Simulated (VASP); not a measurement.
Computed with PBEsol GGA, VASP's PBE PAW potentials (set 64) (plane waves; VASP).

Input for VASP

**POSCAR**
```
ZrB2
1
    1.5773694155    -2.7320844332     0.0000000000
    1.5773694155     2.7320844332     0.0000000000
    0.0000000000     0.0000000000     3.5119726415
Zr B
1 2
Direct
  0.0000000000   0.0000000000   0.0000000000
  0.3333330000   0.6666670000   0.5000000000
  0.6666670000   0.3333330000   0.5000000000
```

File KPOINTS:
```
k-points along high-symmetry lines
10
Line-mode
Reciprocal
  0.000000   0.000000   0.000000 ! GAMMA
 -0.000000   0.500000   0.000000 ! M

 -0.000000   0.500000   0.000000 ! M
 -0.333333   0.666667   0.000000 ! K

 -0.333333   0.666667   0.000000 ! K
  0.000000   0.000000   0.000000 ! GAMMA

  0.000000   0.000000   0.000000 ! GAMMA
  0.000000   0.000000   0.500000 ! A

  0.000000   0.000000   0.500000 ! A
 -0.000000   0.500000   0.500000 ! L

 -0.000000   0.500000   0.500000 ! L
 -0.333333   0.666667   0.500000 ! H

 -0.333333   0.666667   0.500000 ! H
  0.000000   0.000000   0.500000 ! A

 -0.000000   0.500000   0.500000 ! L
 -0.000000   0.500000   0.000000 ! M

 -0.333333   0.666667   0.500000 ! H
 -0.333333   0.666667   0.000000 ! K
```

INCAR:
```
SYSTEM  =  ZrB2
PREC  =  Accurate; ENCUT  =  520; LREAL  =  .FALSE.
LASPH  =  .TRUE.; ICHARG  =  11
EDIFF  =  1E-7; NELM  =  100; ALGO  =  Normal
LMAXMIX  =  4
ISMEAR  =  0; SIGMA  =  0.05
GGA  =  PS
LWAVE  =  .FALSE.; LCHARG  =  .FALSE.; LORBIT  =  11
```

POTCAR, in this order: Zr_sv B (PBE.64 set). Program: vasp_std. Read from the step before: CHGCAR.

Output of the run:

File OSZICAR:
```
       N       E                     dE             d eps       ncg     rms          rms(c)
DAV:   1     0.112134526858E+03    0.11213E+03   -0.10060E+04  2348   0.138E+03
DAV:   2    -0.201674832293E+02   -0.13230E+03   -0.12813E+03  2768   0.340E+02
DAV:   3    -0.253480098696E+02   -0.51805E+01   -0.51228E+01  3845   0.572E+01
DAV:   4    -0.254325051958E+02   -0.84495E-01   -0.84463E-01  2796   0.694E+00
DAV:   5    -0.254347385466E+02   -0.22334E-02   -0.22333E-02  3594   0.816E-01
DAV:   6    -0.254347536074E+02   -0.15061E-04   -0.15061E-04  2881   0.761E-02
DAV:   7    -0.254347537838E+02   -0.17649E-06   -0.17521E-06  3535   0.698E-03
DAV:   8    -0.254347537861E+02   -0.22756E-08   -0.25221E-08  2052   0.834E-04
   1 F= -.25434754E+02 E0= -.25433482E+02  d E =-.254382E-02
```

**OUTCAR**
```
 val. band max:       10.9172419342   @ k =  -0.1111   0.5556   0.0000

 cond. band min:      10.9546248239   @ k =   0.0000   0.0000   0.4444



 k-point     1 :       0.0000    0.0000    0.0000
  band No.  band energies     occupation
      1     -37.8469      2.00000
      2     -16.0870      2.00000
      3     -15.4940      2.00000
      4     -15.4940      2.00000
      5      -2.1698      2.00000
      6       7.9394      2.00000
      7       7.9394      2.00000
      8       7.9490      2.00000
      9       8.2954      2.00000
     10      14.0670      0.00000
     11      14.0670      0.00000
     12      14.8891      0.00000
     13      14.8891      0.00000

 k-point     2 :       0.0000    0.0556    0.0000
  band No.  band energies     occupation
      1     -37.8431      2.00000
      2     -16.0815      2.00000
      3     -15.5267      2.00000
      4     -15.5011      2.00000
      5      -2.1064      2.00000
      6       7.7522      2.00000
      7       7.9433      2.00000
      8       8.0113      2.00000
      9       8.2204      2.00000
     10      14.0262      0.00000
     11      14.1758      0.00000
     12      14.4097      0.00000
     13      14.5639      0.00000

 k-point     3 :       0.0000    0.1111    0.0000
  band No.  band energies     occupation
      1     -37.8324      2.00000
      2     -16.0655      2.00000
      3     -15.6198      2.00000
      4     -15.5213      2.00000
      5      -1.9199      2.00000
      6       7.2558      2.00000
      7       7.9471      2.00000
      8       8.0198      2.00000
      9       8.1797      2.00000
     10      13.6817      0.00000
     11      13.9118      0.00000
     12      14.1813      0.00000
     13      14.4366      0.00000

 k-point     4 :       0.0000    0.1667    0.0000
  band No.  band energies     occupation
      1     -37.8158      2.00000
      2     -16.0409      2.00000
      3     -15.7595      2.00000
      4     -15.5520      2.00000
...
```

The density is held fixed in this step, so its total energy and stress have no physical meaning.

The compound is ZrB2 in the AlB2 type structure. It was relaxed first. It is a metal: the "val. band max" and "cond. band min" above are only the nearest levels below and above the Fermi level at the sampled k-points, and the small distance between them is no band gap.
